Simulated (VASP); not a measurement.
A run of VASP 6.6.1 is set up as follows.

File INCAR:

```
SYSTEM = SiCCl2
PREC = Accurate ; ENCUT = 520
EDIFF = 1E-6 ; ISMEAR = 0
SIGMA = 0.05 ; LREAL = .FALSE.
LASPH = .TRUE. ; NELM = 100
ALGO = Fast ; ISIF = 2
LWAVE = .FALSE. ; LCHARG = .FALSE.
LDIPOL = .TRUE. ; IDIPOL = 3
DIPOL = 0.5 0.5 0.401 ; GGA = PE
IVDW = 12 ; NBANDS = 32
```

The input KPOINTS:

```
regular mesh
0
G
  9 9 1
  0 0 0
```

The input POSCAR:

```
SiCCl2
1.0
    3.2496470924      0.0000000000      0.0000000000
   -1.6248235462      2.8142769353      0.0000000000
    0.0000000000      0.0000000000     26.3389905472
C Si Cl
2 2 4
Direct
    0.3333333333      0.6666666667      0.2691240042
    0.6666666667      1.3333333333      0.5568911173
    0.6666666667      0.3333333333      0.2483424511
    1.0000000000      1.0000000000      0.5361095643
    0.3333333333      0.6666666667      0.3386422596
    0.6666666667      0.3333333333      0.1708493722
    0.6666666667      1.3333333333      0.6264093727
    1.0000000000      1.0000000000      0.4586164854
```

Potentials or basis: VASP PAW PBE potentials, release 64 (C, Si, Cl).

Launch:

```console
$ cat potpaw_PBE.64/C/POTCAR potpaw_PBE.64/Si/POTCAR potpaw_PBE.64/Cl/POTCAR > POTCAR
$ mpirun -np 1 vasp_std > vasp.out
```

Problem. Estimate the largest force.

Solution. 0.085 eV/Å.

Problem. Predict the band gap on the k mesh.

Solution. 2.04 eV, direct.

Forces in eV/Å, atoms in the order of the input:
```
C    0.000  0.000  0.085
C    0.000  0.000  0.083
Si   0.000  0.000 -0.054
Si   0.000  0.000 -0.066
Cl   0.000  0.000 -0.048
Cl   0.000  0.000  0.055
Cl   0.000  0.000 -0.077
Cl   0.000  0.000  0.023
```

Run time: the PBE+D3(BJ) single point behind this (8 atoms in its input) took 92 s on one MPI rank of Intel Xeon Platinum 8488C (Sapphire Rapids). The host was shared with other jobs.
